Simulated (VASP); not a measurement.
# Cu3F (P6/mmm) in VASP: reference runs

Aim: a first look at Cu3F with PBE, on the cell as given.

Program: VASP 6.6.1. These are calculated values, not measurements. Logs are shortened: lines on timing, memory, paths and dates and some standing lists are left out, and cuts for length are marked.

## 1. The crystal as given

Symmetry: P6/mmm, No. 191, hexagonal system. The conventional cell has a = 3.848 Å, b = 3.848 Å, c = 4.406 Å, α = 90.00°, β = 90.00°, γ = 120.00°. Around Cu (site symmetry -6m2) lie 6 Cu at 2.22 Å. Around Cu (site symmetry 6/mmm) lie 2 F at 2.20 Å and 6 Cu at 2.22 Å. F (site symmetry 6/mmm) has 2 Cu at 2.20 Å as nearest neighbours.

The cell was built by a generator and needn't be a form met in nature.

## 2. Single point, PBE

File INCAR:

```
SYSTEM = Cu3F
ALGO = Normal ; EDIFF = 1E-7
ENCUT = 520 ; GGA = PE
ISIF = 2 ; ISMEAR = -1
LASPH = .True. ; LCHARG = .False.
LREAL = .False. ; LWAVE = .False.
NBANDS = 28 ; NELM = 60
PREC = Accurate ; SIGMA = 0.05
```

File KPOINTS:

```
k-points
0
Gamma
  8 8 6
  0 0 0
```

File POSCAR:

```
Cu3F
1.0
    3.8484972100      0.0000000000      0.0000000000
   -1.9242486000      3.3328963500      0.0000000000
    0.0000000000      0.0000000000      4.4060580800
Cu F
3 1
Direct
    0.3333333300      0.6666666700      0.0000000000
    0.0000000000      0.0000000000      0.0000000000
    0.6666666700      0.3333333300      0.0000000000
    0.0000000000      0.0000000000      0.5000000000
```

Potentials or basis: VASP PAW PBE potentials, release 64 (Cu, F).

Run with:

```sh
$ cat potpaw_PBE.64/Cu/POTCAR potpaw_PBE.64/F/POTCAR > POTCAR
$ mpirun -np 1 vasp_std > vasp.out
```

OUTCAR:

```text
SYSTEM = Cu3F
   EDIFF = 1E-7
   ENCUT = 520
   GGA = PE
   ISIF = 2
   ISMEAR = -1
   LASPH = .True.
   LREAL = .False.
   NELM = 60
   PREC = Accurate

 ion  position               nearest neighbor table
   1  0.333  0.667  0.000-   2 2.22   3 2.22   3 2.22   2 2.22   2 2.22   3 2.22
   2  0.000  0.000  0.000-   4 2.20   4 2.20   1 2.22   3 2.22   1 2.22   3 2.22   3 2.22   1 2.22

   3  0.667  0.333  0.000-   2 2.22   1 2.22   1 2.22   2 2.22   2 2.22   1 2.22
   4  0.000  0.000  0.500-   2 2.20   2 2.20

  LATTYP: Found a hexagonal cell.
 ALAT       =     3.8484972100
 C/A-ratio  =     1.1448775560

  Lattice vectors:

 A1 = (   3.8484972100,   0.0000000000,   0.0000000000)
 A2 = (  -1.9242486000,   3.3328963500,   0.0000000000)
 A3 = (   0.0000000000,   0.0000000000,   4.4060580800)

Analysis of symmetry for initial positions (statically):
=====================================================================
 Subroutine PRICEL returns:
 Original cell was already a primitive cell.

 Routine SETGRP: Setting up the symmetry group for a
 hexagonal supercell.

 Subroutine GETGRP returns: Found 24 space group operations
 (whereof 24 operations were pure point group operations)
 out of a pool of 24 trial point group operations.

The static configuration has the point symmetry D_6h.

Analysis of symmetry for dynamics (positions and initial velocities):
=====================================================================
 Subroutine PRICEL returns:
 Original cell was already a primitive cell.

 Routine SETGRP: Setting up the symmetry group for a
 hexagonal supercell.

 Subroutine GETGRP returns: Found 24 space group operations
 (whereof 24 operations were pure point group operations)
 out of a pool of 24 trial point group operations.

The dynamic configuration has the point symmetry D_6h.

 Subroutine INISYM returns: Found 24 space group operations
 (whereof 24 operations are pure point group operations),
 and found     1 'primitive' translations

----------------------------------------------------------------------------------------

                                     Primitive cell

  volume of cell :      56.5149

  direct lattice vectors                    reciprocal lattice vectors
     3.848497210  0.000000000  0.000000000     0.259841685  0.150019666  0.000000000
    -1.924248600  3.332896350  0.000000000     0.000000000  0.300039334  0.000000000
     0.000000000  0.000000000  4.406058080     0.000000000  0.000000000  0.226960240

  length of vectors
     3.848497210  3.848497207  4.406058080     0.300039333  0.300039334  0.226960240

  position of ions in fractional coordinates (direct lattice)
     0.333333330  0.666666670  0.000000000
     0.000000000  0.000000000  0.000000000
     0.666666670  0.333333330  0.000000000
     0.000000000  0.000000000  0.500000000

  ion indices of the primitive-cell ions
   primitive index   ion index
                 1           1
                 2           2
                 3           3
                 4           4

----------------------------------------------------------------------------------------

 KPOINTS: k-points

Automatic generation of k-mesh.
 Grid dimensions read from file:
 generate k-points for:    8    8    6

 Generating k-lattice:

  Cartesian coordinates                     Fractional coordinates (reciprocal lattice)
     0.032480211  0.018752458  0.000000000     0.125000000  0.000000000  0.000000000
     0.000000000  0.037504917  0.000000000     0.000000000  0.125000000  0.000000000
     0.000000000  0.000000000  0.037826707     0.000000000  0.000000000  0.166666667

  Length of vectors
     0.037504917  0.037504917  0.037826707

  Shift w.r.t. Gamma in fractional coordinates (k-lattice)
     0.000000000  0.000000000  0.000000000

 Subroutine IBZKPT returns following result:
 ===========================================

 Found     40 irreducible k-points:

 Following reciprocal coordinates:
            Coordinates               Weight
  0.000000  0.000000  0.000000      1.000000
  0.125000  0.000000  0.000000      6.000000
  0.250000  0.000000  0.000000      6.000000
  0.375000  0.000000  0.000000      6.000000
  0.500000  0.000000  0.000000      3.000000
  0.125000  0.125000  0.000000      6.000000
[... 16 lines left out ...]
  0.250000  0.000000  0.333333     12.000000
  0.375000  0.000000  0.333333     12.000000
 [... further k-points ...]
   k-points           NKPTS =     40   k-points in BZ     NKDIM =     40   number of bands    NBANDS=     28
   number of dos      NEDOS =    301   number of ions     NIONS =      4
   total plane-waves  NPLWV =  32400
   dimension x,y,z NGX =    30 NGY =   30 NGZ =   36
   dimension x,y,z NGXF=    60 NGYF=   60 NGZF=   72
   ions per type =               3   1
   NGX,Y,Z   is equivalent  to a cutoff of  12.96, 12.96, 13.58 a.u.
   NGXF,Y,Z  is equivalent  to a cutoff of  25.92, 25.92, 27.17 a.u.
 SYSTEM =  Cu3F
   PREC   = accura    normal or accurate (medium, high low for compatibility)
   ISTART =      0    job   : 0-new  1-cont  2-samecut
   ICHARG =      2    charge: 1-file 2-atom 10-const
   ISPIN  =      1    spin polarized calculation?
   LNONCOLLINEAR =      F non collinear calculations
   LSORBIT =      F    spin-orbit coupling
   LASPH  =      T    aspherical Exc in radial PAW
   ENCUT  =  520.0 eV  38.22 Ry    6.18 a.u.   7.16  7.16  8.19*2*pi/ulx,y,z
   NELM   =     60;   NELMIN=  2; NELMDL= -5     # of ELM steps
   EDIFF  = 0.1E-06   stopping-criterion for ELM
   LREAL  =      F    real-space projection
   EDIFFG = 0.1E-05   stopping-criterion for IOM
   NSW    =      0    number of steps for IOM
   IBRION =     -1    ionic relax: 0-MD 1-quasi-New 2-CG
   NFREE  =      0    steps in history (QN), initial steepest desc. (CG)
   ISIF   =      2    stress and relaxation
   ISYM   =      2    0-nonsym 1-usesym 2-fastsym
   POTIM  = 0.5000    time-step for ionic-motion
   TEBEG  =    0.0;   TEEND  =   0.0 temperature during run
   PSTRESS=    0.0 pullay stress
   NELECT =      40.0000    total number of electrons
   NUPDOWN=      -1.0000    fix difference up-down
   EMIN   =  10.00;   EMAX   =-10.00  energy-range for DOS
   EFERMI =   0.00;   METHOD = LEGACY
   ISMEAR =    -1;   SIGMA  =   0.05  broadening in eV -4-tet -1-fermi 0-gaus
   EFERMI_NEDOS =   21; number of points for ismear=-14 and -15
   IALGO  =     38    algorithm
   IMIX   =      4    mixing-type and parameters
     AMIX     =   0.40;   BMIX     =  1.00
     AMIX_MAG =   1.60;   BMIX_MAG =  1.00
  volume/ion in A,a.u.               =      14.13        95.35
  Fermi-wavevector in a.u.,A,eV,Ry     =   1.458950  2.757016 28.960481  2.128535
  Thomas-Fermi vector in A             =   2.575574
   LORBIT       =      0    0 simple, 1 ext, 2 COOP (PROOUT), +10 PAW based schemes
   GGA     = PE    functional components
   LHFCALC =     F    Hartree Fock is set to
   AEXX    =    0.0000 exact exchange contribution
   IVDW    =     0    specifies the selected vdW correction
   LEPSILON=     F    determine dielectric tensor
   LRPA    =     F    only Hartree local field effects (RPA)
 non-spin polarized calculation
  energy-cutoff  :      520.00
  volume of cell :       56.51
 maximum number of plane-waves:      1540
 NGX is ok and might be reduce to    30
   NGX = 15   NGY = 15   NGZ = 17

 number of electron      39.9999999 magnetization

 Free energy of the ion-electron system (eV)
  ---------------------------------------------------
  ext. energy  EPLUGINS =         0.00000000
  ---------------------------------------------------
  free energy    TOTEN  =       -11.76572579 eV

  energy without entropy =      -11.75686066  energy(sigma->0) =      -11.76129323

 E-fermi :   2.8342     XC(G=0): -10.3739

 val. band max:        2.7902615554   @ k =   0.3750   0.2500   0.3333
 cond. band min:       2.9168922164   @ k =   0.3750   0.0000   0.5000
 fundamental gap:      0.1266306610
 Fermi energy:         2.8342485280

 k-point     1 :       0.0000    0.0000    0.0000
  band No.  band energies     occupation
      1     -18.5632      2.00000
      2      -4.2471      2.00000
      3      -1.2183      2.00000
      4      -0.5119      2.00000
      5      -0.5119      2.00000
      6      -0.4571      2.00000
[... 20 lines left out ...]
     27      13.9389      0.00000
     28      16.0063      0.00000

 k-point     2 :       0.1250    0.0000    0.0000
  band No.  band energies     occupation
      1     -18.5587      2.00000
      2      -4.0284      2.00000
      3      -1.2183      2.00000
      4      -1.0121      2.00000
      5      -0.8191      2.00000
      6      -0.3041      2.00000
[... 20 lines left out ...]
     27      15.3756      0.00000
     28      17.0829      0.00000

 k-point     3 :       0.2500    0.0000    0.0000
  band No.  band energies     occupation
      1     -18.5478      2.00000
      2      -3.4091      2.00000
      3      -1.6126      2.00000
      4      -1.2285      2.00000
      5      -0.9810      2.00000
      6      -0.4919      2.00000
[... 20 lines left out ...]
     27      16.0382      0.00000
     28      17.1415      0.00000

 k-point     4 :       0.3750    0.0000    0.0000
  band No.  band energies     occupation
      1     -18.5369      2.00000
      2      -2.5221      2.00000
      3      -2.0580      2.00000
      4      -1.2511      2.00000
      5      -0.9685      2.00000
      6      -0.8726      2.00000
[... 578 lines left out ...]
     27      14.8792      0.00000
     28      16.1396      0.00000

 k-point    23 :       0.2500    0.0000    0.3333
  band No.  band energies     occupation
      1     -18.5242      2.00000
      2      -3.6722      2.00000
      3      -1.6628      2.00000
      4      -1.5304      2.00000
      5      -0.9687      2.00000
      6      -0.7564      2.00000
[... 20 lines left out ...]
     27      16.1721      0.00000
     28      16.8493      0.00000

 k-point    24 :       0.3750    0.0000    0.3333
  band No.  band energies     occupation
      1     -18.5143      2.00000
      2      -2.8073      2.00000
      3      -2.0709      2.00000
      4      -1.5097      2.00000
      5      -0.9674      2.00000
      6      -0.9278      2.00000
[... 20 lines left out ...]
     27      17.1346      0.00000
     28      17.1740      0.00000

 [... further k-points ...]

------------------------ aborting loop because EDIFF is reached ----------------------------------------

  FORCE on cell =-STRESS in cart. coord.  units (eV):
  Direction    XX          YY          ZZ          XY          YZ          ZX
  --------------------------------------------------------------------------------------
  -------------------------------------------------------------------------------------
  Total       13.7086247     13.7086247     -2.5328416      0.0000000      0.0000000     -0.0000000
  in kB      388.6344262    388.6344261    -71.8051213      0.0000006      0.0000000     -0.0000000
  external PRESSURE =     235.1545770 kB  Pullay stress =       0.0000000 kB

 VOLUME and BASIS-vectors are now :
 -----------------------------------------------------------------------------
  energy-cutoff  :      520.00
  volume of cell :       56.51
      direct lattice vectors                 reciprocal lattice vectors
     3.848497210  0.000000000  0.000000000     0.259841685  0.150019666  0.000000000
    -1.924248600  3.332896350  0.000000000     0.000000000  0.300039334  0.000000000
     0.000000000  0.000000000  4.406058080     0.000000000  0.000000000  0.226960240

 POSITION                                       TOTAL-FORCE (eV/Angst)
 -----------------------------------------------------------------------------------
     -0.00000      2.22193      0.00000         0.000000     -0.000000      0.000000
      0.00000      0.00000      0.00000        -0.000000     -0.000000      0.000000
      1.92425      1.11097      0.00000        -0.000000      0.000000      0.000000
      0.00000      0.00000      2.20303        -0.000000     -0.000000      0.000000
 -----------------------------------------------------------------------------------
    total drift:                               -0.000000      0.000000     -0.000000

  FREE ENERGIE OF THE ION-ELECTRON SYSTEM (eV)
  ---------------------------------------------------
  free  energy   TOTEN  =       -11.7657257934 eV

  energy  without entropy=      -11.7568606634  energy(sigma->0) =      -11.76129323
```

Run time: 2.1 min. Hardware: 1 thread of AMD EPYC 7R13 (Zen 3), shared host; peak memory 0.17 GiB.

Results:

| Quantity | Value |
| --- | --- |
| Free energy | -11.7657 eV |
| Pressure | 23.5 GPa |
| Band gap on the k mesh | none (metal or under the smearing width) |

Levels at points of the mesh, in eV from the Fermi level:
```tsv
k point	band 16	band 17	band 18	band 19	band 20	band 21	band 22	band 23	band 24	band 25
(0.00, 0.00, 0.00)	-2.21	-1.40	-1.09	-0.84	-0.84	4.10	8.36	8.36	8.47	9.01
(0.50, 0.00, 0.00)	-1.24	-1.15	-1.09	-0.64	-0.35	-0.12	3.00	6.92	8.20	8.86
(0.00, 0.00, 0.50)	-1.50	-1.06	-0.84	-0.84	0.21	1.20	8.68	8.68	8.77	8.77
(0.50, 0.00, 0.50)	-1.23	-1.09	-1.00	-0.51	-0.35	1.16	2.68	5.68	6.13	9.50
```

Caveat: so large a pressure means that the cell lies far from this level's equilibrium, or that cutoff or potentials fall short; the run has no spin polarisation; semilocal functionals often make such compounds metallic where correlation or magnetic order opens a gap, which also shifts bond lengths. With open d or f shells a metallic result of PBE can be an artefact of self-interaction; +U or a hybrid may open a gap.
